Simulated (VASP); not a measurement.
Method: r2SCAN meta-GGA, VASP's PBE PAW potentials (set 64) (plane waves; VASP 6.6.1).

Gaps are without spin-orbit coupling. The Al2O3 here is a model polymorph, not corundum, and AlInSb2 is a small ordered cell of the (Al,In)Sb alloy.

Q: Order these relaxed crystals by band gap, smallest first: Na6MgCl8, Fm-3m (225); AlInSb2, P-4m2 (115); Al2O3, Pnnm (58); CsCaF3, Pm-3m (221).

A: AlInSb2, P-4m2 (115) (0.95 eV), Al2O3, Pnnm (58) (4.10 eV), Na6MgCl8, Fm-3m (225) (6.14 eV), CsCaF3, Pm-3m (221) (7.99 eV)
